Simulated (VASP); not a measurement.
# SrCl2 with r2SCAN: from relaxation to properties

What structure does SrCl2 take at this level, and what are its properties? The steps: full relaxation (r2SCAN), single point with fields (r2SCAN), bands along the symmetry lines (r2SCAN), total and projected DOS (r2SCAN), volume scan with r2SCAN, fit for r2SCAN, vibrations at Γ (r2SCAN) and bands along the symmetry lines (r2SCAN), changed input. The start is a cell from a database of measured crystal structures.

Method: r2SCAN; plane waves and PAW (Sr_sv, Cl), in VASP 6.6.1.

Report form: the programs' logs are mostly left out.

## Step 1: The structure

Before any relaxation, the start is as follows. It takes space group Fm-3m (No. 225, cubic). Conventional cell: a = 6.977 Å, b = 6.977 Å, c = 6.977 Å, α = 90.00°, β = 90.00°, γ = 90.00°. Nearest to Sr lie 8 Cl at 3.02 Å. Nearest to Cl lie 4 Sr at 3.02 Å. Farther neighbours and most contacts between anions are not listed.

As a file:

```cif
data_structure
_symmetry_space_group_name_H-M 'P 1'
_symmetry_Int_Tables_number 1
_cell_length_a 4.9333
_cell_length_b 4.9333
_cell_length_c 4.9333
_cell_angle_alpha 60.000
_cell_angle_beta 60.000
_cell_angle_gamma 60.000
_cell_volume 84.90
loop_
_atom_site_label
_atom_site_type_symbol
_atom_site_fract_x
_atom_site_fract_y
_atom_site_fract_z
_atom_site_occupancy
Sr1 Sr 0.00000 0.00000 0.00000 1
Cl2 Cl 0.25000 0.25000 0.25000 1
Cl3 Cl 0.75000 0.75000 0.75000 1
```

## Step 2: Full relaxation (r2SCAN)

The start need not lie at this functional's minimum. ISIF = 3 frees volume, shape and positions, and EDIFFG sets the threshold on forces and stress at which the search stops. r2SCAN adds the kinetic-energy density, costs more than a GGA and is run with LASPH.

File INCAR:

```
SYSTEM = SrCl2
PREC = Accurate
ENCUT = 400
EDIFF = 1E-06
NELM = 100
ISMEAR = 0
SIGMA = 0.05
LREAL = .FALSE.
ALGO = Normal
METAGGA = R2SCAN
LASPH = .TRUE.
NBANDS = 18
LORBIT = 11
LWAVE = .FALSE.
LCHARG = .FALSE.
KPAR = 2
IBRION = 2
NSW = 60
ISIF = 3
EDIFFG = -0.01
```

File POSCAR:

```
SrCl2
1.0
    0.0000000000      3.4883500000      3.4883500000
    3.4883500000      0.0000000000      3.4883500000
    3.4883500000      3.4883500000      0.0000000000
Sr Cl
1 2
Direct
    0.0000000000      0.0000000000      0.0000000000
    0.2500000000      0.2500000000      0.2500000000
    0.7500000000      0.7500000000      0.7500000000
```

File KPOINTS:

```
Automatic mesh
0
Gamma
7 7 7
0 0 0
```

PAW data sets: Sr_sv and Cl (PBE family, release 64).

Started as:

```console
$ mpirun -np 2 vasp_std
```

The job ended after 2.6 min (2 MPI ranks of AMD EPYC 7R43, shared host; peak memory 0.3 GiB; 5.2 min of CPU time).

The gap is read on the k-mesh alone, so it is an upper bound where the band edges lie off the mesh. The PAW data sets were made with PBE, which is usual practice but a small mismatch for other functionals. The run keeps the 48 symmetry operations of its start, so it cannot find a distortion of lower symmetry.

Step by step:

| step | energy less that of the first step (eV) | largest force (eV/Å) | pressure (GPa) | volume (Å³) |
| --- | --- | --- | --- | --- |
| 1 | 0.0000 | 0.0000 | 0.30 | 84.90 |
| 2 | -0.0006 | 0.0000 | 0.01 | 85.55 |

| conventional cell, symmetrised | before | after | change |
| --- | --- | --- | --- |
| a (Å) | 6.977 | 6.994 | +0.3 % |
| b (Å) | 6.977 | 6.994 | +0.3 % |
| c (Å) | 6.977 | 6.994 | +0.3 % |
| volume (Å³/atom) | 28.30 | 28.52 | +0.8 % |

Final coordinates:

```cif
data_structure
_symmetry_space_group_name_H-M 'P 1'
_symmetry_Int_Tables_number 1
_cell_length_a 4.9458
_cell_length_b 4.9458
_cell_length_c 4.9458
_cell_angle_alpha 60.000
_cell_angle_beta 60.000
_cell_angle_gamma 60.000
_cell_volume 85.55
loop_
_atom_site_label
_atom_site_type_symbol
_atom_site_fract_x
_atom_site_fract_y
_atom_site_fract_z
_atom_site_occupancy
Sr1 Sr 0.00000 0.00000 0.00000 1
Cl2 Cl 0.25000 0.25000 0.25000 1
Cl3 Cl 0.75000 0.75000 0.75000 1
```

This step gave:

```yaml
electrons: 24
bands: 18
irreducible_k_points: 20
symmetry_operations: 48
free_energy_toten: -35.69 eV
fermi_energy: -0.0081 eV
pressure: 0.007947 GPa
metallic: no
valence_top_at_k: -0.4286, 0.4286, 0
conduction_bottom_at_k: 0, 0, 0
least_direct_gap_at_k: 0.4286, 0.4286, 0
scf_cycles_over_all_ionic_steps: 21
gap_on_the_k_mesh: 5.970 eV
least_direct_gap_on_the_k_mesh: 6.194 eV
```

It ends with forces that vanish by symmetry and a pressure of 0.01 GPa. The volume lies +0.8 % from that of the database's start.

## Step 3: Single point with fields (r2SCAN)

The relaxed cell gets a fresh self-consistent run, on a basis set for its own volume, to fix the density and to check the remaining stress.

INCAR: that of step 2 with these lines changed.

```diff
@@ -14,7 +14,5 @@
 LWAVE = .FALSE.
-LCHARG = .FALSE.
-KPAR = 2
-IBRION = 2
-NSW = 60
-ISIF = 3
-EDIFFG = -0.01
+LCHARG = .TRUE.
+ISIF = 2
+LELF = .TRUE.
+LVHAR = .TRUE.
```

File POSCAR:

```
SrCl2
1.0
    0.0000000000      3.4972255284      3.4972255284
    3.4972255284      0.0000000000      3.4972255284
    3.4972255284      3.4972255284      0.0000000000
Sr Cl
1 2
Direct
    0.0000000000      0.0000000000      0.0000000000
    0.2500000000      0.2500000000      0.2500000000
    0.7500000000      0.7500000000      0.7500000000
```

KPOINTS is that of step 2.

Started as:

```console
$ mpirun -np 2 vasp_std
```

It took 86 s on 2 MPI ranks; peak memory 0.25 GiB; 2.8 min of CPU time.

Numbers from this step:

```yaml
scf_cycles: 14
fermi_energy: -0.008 eV
pressure: 0.004998 GPa
```

Valence electrons inside each PAW sphere by angular momentum. Sphere charges, by row:

| atom | s (e) | p (e) | d (e) | tot (e) |
| --- | --- | --- | --- | --- |
| Sr1 | 1.995 | 5.856 | 0.136 | 7.987 |
| Cl2 | 1.599 | 3.613 | 0 | 5.212 |
| Cl3 | 1.599 | 3.613 | 0 | 5.212 |

Electrostatic potential energy in the ac plane of a cell with a along [110], b along [-110] and c along [001] of the cube at fractional y = 0.000, with atoms of Sr and Cl within 0.2 Å of it. With pseudopotentials it is smooth inside the atoms' cores, unlike the true potential.

Ten even steps from '0' (-81 eV) to '9' (7 eV), each cell a mean:
```
6678999999987666789999999876
7789999999987777899999999877
8899986689998888999866899988
9999951038999999999510389999
9999830017999999998300179999
9999951038999999999510389999
9999986679999999999866799999
9999999999999999999999999999
9999999999999999999999999999
9999999999999999999999999999
9999999999999999999999999999
9999998899999999999988999999
9999974359999999999743599999
9999940017999999999400179999
9999940017999999999400179999
8999973258999889999732589998
7889998899998778899988999987
6788999999987667889999999876
5678999999987656789999999876
```
Columns run along a (9.9 Å; values clipped at the 3rd and 97th percentile), rows up along c (7.0 Å), edges of the conventional cell, whose origin can differ from the input's. Atoms in or near the plane, at fractional coordinates: Sr at (0.00, 0.00), Sr at (0.50, 0.00), Cl at (0.25, 0.25), Cl at (0.75, 0.25), Cl at (0.25, 0.75), Cl at (0.75, 0.75).

Valence density in the ac plane of a cell with a along [110], b along [-110] and c along [001] of the cube at fractional y = 0.000, with atoms of Sr and Cl within 0.2 Å of it. It is the smooth field of the valence electrons, not physical close to the nuclei.

Ten even steps from '_' (0.0 e/Å³) to '@' (3.1 e/Å³), each cell a mean:
```
@@##--________________..++@@@@##--________________..++@@
**==..______....________--++**==..______....________--++
....______::----::..______......______::----::..______..
________..==++==++::________________..==++==++::________
________::==--..==--..______________::==--..==--..______
________..========::________________..========::________
__________::--==::..__________________::--==::..________
____________....________________________....____________
________________________________________________________
________________________________________________________
________________________________________________________
__________..::::..____________________..::::..__________
________..--======..________________..--======..________
________..==--::==--..______________..==--::==--..______
________::==--::++--..______________::==--::++--..______
________..--==++==::________________..--==++==::________
--::______..::::..______..----::______..::::..______..--
%%**::________________..==##%%**::________________..==##
@@%%==________________::**@@@@%%==________________::**@@
```
Columns run along a (9.9 Å), rows up along c (7.0 Å), edges of the conventional cell, whose origin can differ from the input's. Atoms in or near the plane, at fractional coordinates: Sr at (0.00, 0.00), Sr at (0.50, 0.00), Cl at (0.25, 0.25), Cl at (0.75, 0.25), Cl at (0.25, 0.75), Cl at (0.75, 0.75).

ELF in the ac plane of a cell with a along [110], b along [-110] and c along [001] of the cube at fractional y = 0.000, with atoms of Sr and Cl within 0.2 Å of it. It is the smooth field of the valence electrons, not physical close to the nuclei.

Ten even steps from '_' (0.00) to '@' (0.87), each cell a mean:
```
##%%%%--__..::::::....**@@####%%%%--__..::::::....**@@##
@@@@**..::##%%%%##++..==%%@@@@@@**..::##%%%%##++..==%%@@
##++::::##@@@@@@@@%%==..==####++::::##@@@@@@@@%%==..==##
..____++@@@@%%##@@@@##::__....____++@@@@%%##@@@@##::__..
____::##@@@@**==%%@@%%==________::##@@@@**==%%@@%%==____
____::**@@@@%%##@@@@%%==________::**@@@@%%##@@@@%%==____
____..++%%@@@@@@@@@@##--________..++%%@@@@@@@@@@##--____
______--++##%%%%%%**==..__________--++##%%%%%%**==..____
________..::----::..________________..::----::..________
______________..__________________________..____________
______..--==++**++==::____________..--==++**++==::______
____..==##%%@@@@@@%%++::________..==##%%@@@@@@%%++::____
____::**%%@@@@@@@@@@##==________::**%%@@@@@@@@@@##==____
____::##@@@@##++%%@@%%==________::##@@@@##++%%@@%%==____
____..**@@@@**++%%@@%%--________..**@@@@**++%%@@%%--____
==::..--%%@@@@@@@@@@**....--==::..--%%@@@@@@@@@@**....--
@@##==..++%%@@@@@@##::::**%%@@##==..++%%@@@@@@##::::**%%
%%@@##::..==****++::..++@@%%%%@@##::..==****++::..++@@%%
++%%@@==____....____..##@@##++%%@@==____....____..##@@##
```
Columns run along a (9.9 Å), rows up along c (7.0 Å), edges of the conventional cell, whose origin can differ from the input's. Atoms in or near the plane, at fractional coordinates: Sr at (0.00, 0.00), Sr at (0.50, 0.00), Cl at (0.25, 0.25), Cl at (0.75, 0.25), Cl at (0.25, 0.75), Cl at (0.75, 0.75).

In this run the pressure is 0.00 GPa, small enough to go on.

## Step 4: Bands along the symmetry lines (r2SCAN)

Levels along the symmetry lines show where the bands peak and cross; KPOINTS_OPT computes them in the converged potential.

INCAR: that of step 3 with these lines changed.

```diff
@@ -11,8 +11,6 @@
 LASPH = .TRUE.
-NBANDS = 18
+NBANDS = 25
 LORBIT = 11
 LWAVE = .FALSE.
-LCHARG = .TRUE.
-ISIF = 2
-LELF = .TRUE.
-LVHAR = .TRUE.
+LCHARG = .FALSE.
+KPAR = 2
```

POSCAR is that of step 3.

KPOINTS is that of step 3.

File KPOINTS_OPT:

```
Line mode
16
Line-mode
Reciprocal
  0.00000000   0.00000000   0.00000000 GAMMA
  0.50000000   0.00000000   0.50000000 X

  0.50000000   0.00000000   0.50000000 X
  0.50000000   0.25000000   0.75000000 W

  0.50000000   0.25000000   0.75000000 W
  0.37500000   0.37500000   0.75000000 K

  0.37500000   0.37500000   0.75000000 K
  0.00000000   0.00000000   0.00000000 GAMMA

  0.00000000   0.00000000   0.00000000 GAMMA
  0.50000000   0.50000000   0.50000000 L

  0.50000000   0.50000000   0.50000000 L
  0.62500000   0.25000000   0.62500000 U

  0.62500000   0.25000000   0.62500000 U
  0.50000000   0.25000000   0.75000000 W

  0.50000000   0.25000000   0.75000000 W
  0.50000000   0.50000000   0.50000000 L

  0.50000000   0.50000000   0.50000000 L
  0.37500000   0.37500000   0.75000000 K

  0.62500000   0.25000000   0.62500000 U
  0.50000000   0.00000000   0.50000000 X
```

Started as:

```console
$ mpirun -np 2 vasp_std
```

It took 7.4 min on 2 MPI ranks; peak memory 0.31 GiB; 15 min of CPU time.

Numbers from this step:

| Item | Value |
| --- | --- |
| bands | 25 |
| pressure | 0.004275 GPa |
| least gap on mesh and path | 5.935 eV |
| least direct gap on mesh and path | 5.992 eV |
| valence top at k | 0.5, 0, 0.5 |
| least direct gap at k | 0.5, 0, 0.5 |

The electronic bands at the labelled points (eV, zero at the valence-band top; v1 is the highest filled band, c1 the lowest empty one):

| point | v4 | v3 | v2 | v1 | c1 | c2 | c3 | c4 |
| --- | --- | --- | --- | --- | --- | --- | --- | --- |
| Γ | -2.12 | -0.35 | -0.35 | -0.35 | 5.93 | 6.69 | 6.69 | 9.61 |
| 0.53 of the way | -1.83 | -1.08 | -0.34 | -0.34 | 6.57 | 7.33 | 7.46 | 8.72 |
| X | -1.90 | -0.39 | -0.39 | 0.00 | 5.99 | 7.76 | 8.20 | 8.68 |
| 0.47 of the way | -1.74 | -0.62 | -0.36 | -0.04 | 6.23 | 7.79 | 8.02 | 8.29 |
| W | -1.22 | -1.22 | -0.30 | -0.11 | 6.68 | 7.61 | 7.92 | 7.92 |
| 0.47 of the way | -1.49 | -0.95 | -0.37 | -0.11 | 6.55 | 7.74 | 7.86 | 8.11 |
| K | -1.74 | -0.71 | -0.54 | -0.11 | 6.43 | 7.83 | 7.90 | 8.28 |
| 0.47 of the way | -1.38 | -1.37 | -1.03 | -0.30 | 6.86 | 7.26 | 7.43 | 8.73 |
| Γ | -2.12 | -0.35 | -0.35 | -0.35 | 5.93 | 6.69 | 6.69 | 9.61 |
| 0.53 of the way | -1.73 | -0.96 | -0.68 | -0.68 | 7.07 | 7.09 | 7.09 | 8.49 |
| L | -1.47 | -1.33 | -1.06 | -1.06 | 7.28 | 7.28 | 8.22 | 8.22 |
| 0.53 of the way | -1.61 | -0.94 | -0.80 | -0.49 | 6.79 | 7.53 | 8.10 | 8.42 |
| U | -1.74 | -0.71 | -0.54 | -0.11 | 6.43 | 7.83 | 7.90 | 8.28 |
| 0.53 of the way | -1.49 | -0.95 | -0.37 | -0.11 | 6.55 | 7.74 | 7.86 | 8.11 |
| W | -1.22 | -1.22 | -0.30 | -0.11 | 6.68 | 7.61 | 7.92 | 7.92 |
| 0.53 of the way | -1.41 | -1.16 | -0.60 | -0.56 | 6.82 | 7.48 | 8.11 | 8.40 |
| L | -1.47 | -1.33 | -1.06 | -1.06 | 7.28 | 7.28 | 8.22 | 8.22 |
| 0.47 of the way | -1.60 | -0.97 | -0.86 | -0.57 | 6.86 | 7.48 | 8.13 | 8.45 |
| K | -1.74 | -0.71 | -0.54 | -0.11 | 6.43 | 7.83 | 7.90 | 8.28 |
| jump to U | -1.74 | -0.71 | -0.54 | -0.11 | 6.43 | 7.83 | 7.90 | 8.28 |
| 0.53 of the way | -1.87 | -0.47 | -0.43 | -0.02 | 6.11 | 7.77 | 8.12 | 8.45 |
| X | -1.90 | -0.39 | -0.39 | 0.00 | 5.99 | 7.76 | 8.20 | 8.68 |

Of the projections kept (Sr, Cl), the largest for each band there; the rest of the weight can lie on other orbitals:

| point | v4 | v3 | v2 | v1 | c1 | c2 | c3 | c4 |
| --- | --- | --- | --- | --- | --- | --- | --- | --- |
| Γ | Cl 0.94 | Cl 0.99 | Cl 0.99 | Cl 0.99 | Cl 0.62 | Sr 1.00 | Sr 1.00 | Sr 0.98 |
| X | Cl 0.95 | Cl 0.97 | Cl 0.97 | Cl 1.00 | Sr 0.89 | Sr 0.88 | Sr 1.00 | Sr 0.92 |
| W | Cl 0.96 | Cl 0.96 | Cl 0.97 | Cl 1.00 | Sr 0.76 | Sr 1.00 | Sr 0.89 | Sr 0.89 |
| K | Cl 0.96 | Cl 0.96 | Cl 0.97 | Cl 0.99 | Sr 0.82 | Sr 0.88 | Sr 0.97 | Sr 0.90 |
| Γ | Cl 0.94 | Cl 0.99 | Cl 0.99 | Cl 0.99 | Cl 0.62 | Sr 1.00 | Sr 1.00 | Sr 0.98 |
| L | Cl 0.97 | Cl 0.97 | Cl 0.97 | Cl 0.97 | Sr 0.97 | Sr 0.97 | Cl 0.90 | Sr 0.91 |

The path lowers the gap by 0.03 eV against the mesh alone, so a band edge lies off the mesh.

On this path the gap is indirect, 5.93 eV, with the valence top at X and the conduction bottom at Γ. The least direct gap is 5.99 eV.

## Step 5: Total and projected DOS (r2SCAN)

A density of states needs more k-points than a total energy; ISMEAR = -5 takes tetrahedra, and LORBIT projects the states on the PAW spheres. The mesh is finer than in the run before.

INCAR: that of step 4 with these lines changed.

```diff
@@ -5,3 +5,3 @@
 NELM = 100
-ISMEAR = 0
+ISMEAR = -5
 SIGMA = 0.05
@@ -16 +16,2 @@
 KPAR = 2
+NEDOS = 2001
```

POSCAR is that of step 4.

File KPOINTS:

```
Automatic mesh
0
Gamma
10 10 10
0 0 0
```

Started as:

```console
$ mpirun -np 2 vasp_std
```

Wall time 2.7 min (2 MPI ranks); peak memory 0.36 GiB; 5.4 min of CPU time.

This step gave:

| Quantity | Value |
| --- | --- |
| irreducible k-points | 47 |
| Fermi energy | -0.2653 eV |
| pressure | 0.004312 GPa |
| valence top at k | 0.5, 0.5, 0 |
| least direct gap at k | 0.5, 0.5, 0 |
| gap on the k-mesh | 5.935 eV |
| least direct gap on the k-mesh | 5.992 eV |

The density of states has structure finer than the step of the table below, so its rows give means over 1 eV, whole bins alone (the curve runs from -12.0 to 10.0 eV). Peaks (eV: height): total -2.0: 10.1, -0.3: 8.84, 8.0: 6.11, 8.8: 5.89; Cl p -2.0: 5.50, -0.3: 6.00; Sr d 6.8: 1.13, 8.0: 2.46, 8.8: 2.75, 9.3: 1.53; Cl s 8.0: 0.272; Sr p -2.0: 0.113, -1.0: 0.0439, 8.0: 0.0538, 9.0: 0.0406.

States under -12.0 eV and over 10.0 eV are left out. Density of states against energy, zero at the valence-band top; means over each step; values in states/eV/cell:

| energy (eV) | total | Cl p | Sr d | Cl s | Sr p | Sr s |
| --- | --- | --- | --- | --- | --- | --- |
| -4 | 0 | 0 | 0 | 0 | 0 | 0 |
| -3 | 0.222 | 0.113 | 0.00124 | 1.8e-4 | 5.1e-4 | 0.00348 |
| -2 | 5.25 | 2.91 | 0.0663 | 0.00890 | 0.0529 | 0.0225 |
| -1 | 4.25 | 2.66 | 0.0425 | 0.00998 | 0.0347 | 0.00477 |
| 0 | 2.30 | 1.56 | 0.0215 | 0.00151 | 0.00881 | 3.0e-4 |
| 1 | 0 | 0 | 0 | 0 | 0 | 0 |
| 2 | 0 | 0 | 0 | 0 | 0 | 0 |
| 3 | 0 | 0 | 0 | 0 | 0 | 0 |
| 4 | 0 | 0 | 0 | 0 | 0 | 0 |
| 5 | 0 | 0 | 0 | 0 | 0 | 0 |
| 6 | 0.422 | 0.0185 | 0.0891 | 0.00557 | 0.00126 | 0.0102 |
| 7 | 3.05 | 0.105 | 0.963 | 0.0390 | 0.0135 | 0.0235 |
| 8 | 3.54 | 0.0688 | 1.45 | 0.117 | 0.0252 | 0.0158 |
| 9 | 3.98 | 0.300 | 1.69 | 0.0367 | 0.0306 | 0.0750 |

The gap on this mesh is 5.93 eV. In the top eV of the valence band the largest shares in the PAW spheres are Cl p 66 %. The rest lies in smaller channels or between the spheres.

## Step 6: Volume scan with r2SCAN

An equation of state needs energies on both sides of the minimum, all on one mesh and cutoff.

File INCAR:

```
SYSTEM = SrCl2
PREC = Accurate
ENCUT = 400
EDIFF = 1E-06
NELM = 100
ISMEAR = 0
SIGMA = 0.05
LREAL = .FALSE.
ALGO = Normal
METAGGA = R2SCAN
LASPH = .TRUE.
NBANDS = 18
LORBIT = 11
LWAVE = .FALSE.
LCHARG = .FALSE.
KPAR = 2
ISIF = 2
```

File POSCAR:

```
SrCl2
1.0
    0.0000000000      3.4258335467      3.4258335467
    3.4258335467      0.0000000000      3.4258335467
    3.4258335467      3.4258335467      0.0000000000
Sr Cl
1 2
Direct
    0.0000000000      0.0000000000      0.0000000000
    0.2500000000      0.2500000000      0.2500000000
    0.7500000000      0.7500000000      0.7500000000
```

File KPOINTS:

```
Automatic mesh
0
Gamma
7 7 7
0 0 0
```

Started as:

```console
$ mpirun -np 2 vasp_std
```

It took 75 s on 2 MPI ranks; peak memory 0.3 GiB.

The scan keeps the cell's shape and the fractional positions fixed.

This step gave:

```yaml
bands: 18
irreducible_k_points: 20
free_energy_toten: -35.64 eV
fermi_energy: 0.4498 eV
pressure: 2.699 GPa
valence_top_at_k: -0.4286, 0.4286, 0
conduction_bottom_at_k: 0.4286, 0.4286, 0
least_direct_gap_at_k: 0.4286, 0.4286, 0
gap_on_the_k_mesh: 6.063 eV
least_direct_gap_on_the_k_mesh: 6.176 eV
```

The pressure here is 2.70 GPa.

## Step 7: Volume scan with r2SCAN (run 2)

INCAR is that of step 6.

File POSCAR:

```
SrCl2
1.0
    0.0000000000      3.4499599299      3.4499599299
    3.4499599299      0.0000000000      3.4499599299
    3.4499599299      3.4499599299      0.0000000000
Sr Cl
1 2
Direct
    0.0000000000      0.0000000000      0.0000000000
    0.2500000000      0.2500000000      0.2500000000
    0.7500000000      0.7500000000      0.7500000000
```

KPOINTS is that of step 6.

Started as:

```console
$ mpirun -np 2 vasp_std
```

Run time: 65 s. Hardware: 2 MPI ranks; peak memory 0.29 GiB; 2.1 min of CPU time.

Numbers from this step:

```
free energy (TOTEN)            : -35.67 eV
Fermi energy                   : 0.2018 eV
pressure                       : 1.699 GPa
gap on the k-mesh              : 6.075 eV
least direct gap on the k-mesh : 6.184 eV
```

The pressure falls from 2.70 to 1.70 GPa.

The run ends at a pressure of 1.70 GPa.

## Step 8: Volume scan with r2SCAN (run 3)

INCAR is that of step 7.

File POSCAR:

```
SrCl2
1.0
    0.0000000000      3.4737535089      3.4737535089
    3.4737535089      0.0000000000      3.4737535089
    3.4737535089      3.4737535089      0.0000000000
Sr Cl
1 2
Direct
    0.0000000000      0.0000000000      0.0000000000
    0.2500000000      0.2500000000      0.2500000000
    0.7500000000      0.7500000000      0.7500000000
```

KPOINTS is that of step 7.

Started as:

```console
$ mpirun -np 2 vasp_std
```

Run time: 80 s. Hardware: 2 MPI ranks; peak memory 0.3 GiB; 2.5 min of CPU time.

The pressure falls from 1.70 to 0.81 GPa.

The run ends at a pressure of 0.81 GPa.

## Step 9: Volume scan with r2SCAN (run 4)

INCAR is that of step 8.

File POSCAR:

```
SrCl2
1.0
    0.0000000000      3.4972255284      3.4972255284
    3.4972255284      0.0000000000      3.4972255284
    3.4972255284      3.4972255284      0.0000000000
Sr Cl
1 2
Direct
    0.0000000000      0.0000000000      0.0000000000
    0.2500000000      0.2500000000      0.2500000000
    0.7500000000      0.7500000000      0.7500000000
```

KPOINTS is that of step 8.

Started as:

```console
$ mpirun -np 2 vasp_std
```

Elapsed: 80 s, on 2 MPI ranks; peak memory 0.29 GiB; 2.5 min of CPU time.

The pressure falls from 0.81 to 0.00 GPa.

The run ends at a pressure of 0.00 GPa.

(Continued in part 2 of 2.)

[Lines on the potential files, build, host, timing and source positions are cut from VASP's logs without a mark.]

[Logs are printed without paths, hosts, clocks, repeated set-up lines and the standing remarks that a program may print on its own settings, such as how far it seeks lower states.]

[Hosts, paths, dates, database ids (printed as entryN), source tags and the programs' standing remarks are cut or masked in the printed files.]

[A measured line is paired with the nearest computed mode of its activity, which favours agreement.]

[In band tables of VASP the shares of atoms and orbitals are scaled to a sum of 1 inside the atoms' spheres.]
